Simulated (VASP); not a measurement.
Method: PBE GGA, VASP's PBE PAW potentials (set 64) (plane waves; VASP).

VASP ran on this input.

### KPOINTS
```
Automatic mesh
0
Gamma
2 2 2
0 0 0
```

**INCAR**
```
! general
SYSTEM   =  Sn
PREC     =  Accurate
ENCUT    =  300   ! plane-wave cut-off (eV)
LREAL    =  .FALSE.
LASPH    =  .TRUE.

! electronic loop
EDIFF    =  1E-6   ! SCF stop (eV)
NELM     =  100   ! most electronic steps
ALGO     =  Normal   ! blocked Davidson
LMAXMIX  =  4

! smearing
ISMEAR   =  1   ! Methfessel-Paxton
SIGMA    =  0.05

! functional
GGA      =  PE

! ions
ISIF     =  2   ! forces and stress, cell fixed

! output
LWAVE    =  .FALSE.
LCHARG   =  .FALSE.
```

### POSCAR
```
Sn
2.940140
 -1.0000000000   1.0000000000   0.5439536893
  1.0000000000  -1.0000000000   0.5439536893
  1.0000000000   1.0000000000  -0.5439536893
Sn
2
Cartesian
 -0.0000000000   1.0000000000   0.2719768446
  0.0000000000   0.0000000000   0.0000000000
```

POTCAR, in this order: Sn_d (PBE.64 set). Program: vasp_std.

At this cut-off the stress carries a Pulay error, which pulls relaxed volumes low. Gaps are read on the run's mesh, which can miss a band edge. Unless said otherwise, spin-orbit coupling is left out, though it shifts the bands of the heavy elements here.

Task: Estimate the energy per atom (σ→0), pressure, band gap (on the k-mesh).

Result: 
```json
{
  "energy per atom (σ→0)": "-4.097 eV/atom",
  "band gap (on the k-mesh)": "none (metal, semimetal or under 0.01 eV)",
  "pressure": "2.86 GPa"
}
```

### OSZICAR
```
...
DAV:   5    -0.821265001770E+01   -0.12521E-01   -0.12521E-01   184   0.354E+00    0.247E+00
DAV:   6    -0.819782188864E+01    0.14828E-01   -0.23047E-02   192   0.202E+00    0.142E+00
DAV:   7    -0.819305494018E+01    0.47669E-02   -0.25045E-02   180   0.207E+00    0.126E-01
DAV:   8    -0.819338283739E+01   -0.32790E-03   -0.33340E-03   168   0.781E-01    0.315E-02
DAV:   9    -0.819339135388E+01   -0.85165E-05   -0.95911E-05   174   0.115E-01    0.181E-02
DAV:  10    -0.819339047103E+01    0.88285E-06   -0.17429E-05   170   0.515E-02    0.376E-03
DAV:  11    -0.819339072346E+01   -0.25243E-06   -0.17478E-06   110   0.195E-02
   1 F= -.81933907E+01 E0= -.81938739E+01  d E =0.144948E-02
```

The structure comes from a computed database's Sn entry; how it stands against other phases isn't given here. The cell was not relaxed at this level. The k-mesh is coarse (spacing up to 1.12 per Å, 2π included), so the numbers may not be converged in it. The run is one of a series of settings (KPOINTS 2×2×2 Γ-centred mesh against the base run), some of them coarse on purpose.
